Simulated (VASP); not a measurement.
An input for the unnamed code (written as the equivalent of a VASP run, and not itself run):

Unnamed-code input:
```yaml
crystal:
  lattice:
    - [0.0000000, 2.7411250, 2.7411250]
    - [2.7411250, 0.0000000, 2.7411250]
    - [2.7411250, 2.7411250, 0.0000000]
  atoms:
    - { symbol: Sc, position: [0.0000000, 0.0000000, 0.0000000] }
    - { symbol: As, position: [0.5000000, 0.5000000, 0.5000000] }
kpoints:
  mp_grid: { grid: [10, 10, 10] }
hamiltonian:
  xc: pbe
  pseudopotentials: { kind: paw }
scf:
  occupations: { method: methfessel_paxton, width: 0.1 }
  max_iter: 100
output: { forces: true, stress: true, eigenvalues: true }
```

Task: Translate this input to VASP (INCAR, KPOINTS, POSCAR, choice of POTCAR).

Result: This is not unique; one that fits is 
POSCAR:
```
ScAs
1
    0.0000000000     2.7411250000     2.7411250000
    2.7411250000     0.0000000000     2.7411250000
    2.7411250000     2.7411250000     0.0000000000
Sc As
1 1
Direct
  0.0000000000   0.0000000000   0.0000000000
  0.5000000000   0.5000000000   0.5000000000
```

### KPOINTS
```
Regular mesh
0
G
 10 10 10
```

INCAR:
```
ISIF = 2   ! forces and stress, cell fixed
LASPH = .True.   ! aspherical one-centre terms
ENCUT = 400   ! plane-wave cut-off (eV)
LMAXMIX = 4   ! l cut-off of mixed one-centre charges
EDIFF = 1E-5   ! SCF stop (eV)
LREAL = .False.   ! projection in real space or not
LCHARG = .False.
NELM = 100   ! most electronic steps
GGA = PE   ! PBE
ALGO = Normal   ! blocked Davidson
LWAVE = .False.
SIGMA = 0.1   ! width (eV)
SYSTEM = ScAs
PREC = Accurate
ISMEAR = 1
```

POTCAR, in this order: Sc_sv As (PBE.64 set). Program: vasp_std.

What does not carry over: each code has its own PAW files, so the cut-off isn't converted (ENCUT is set for VASP's; basis.ecutwfc is left out, and the unnamed code then takes the one that its files recommend); the unnamed code stops its SCF on the density residual and VASP on the energy change (EDIFF).

The structure comes from a computed database's ScAs entry (Fm-3m); how it stands against other phases isn't given here. The cell was not relaxed at this level. The run is one of a series of settings (EDIFF = 1E-5 against the base run), some of them coarse on purpose.
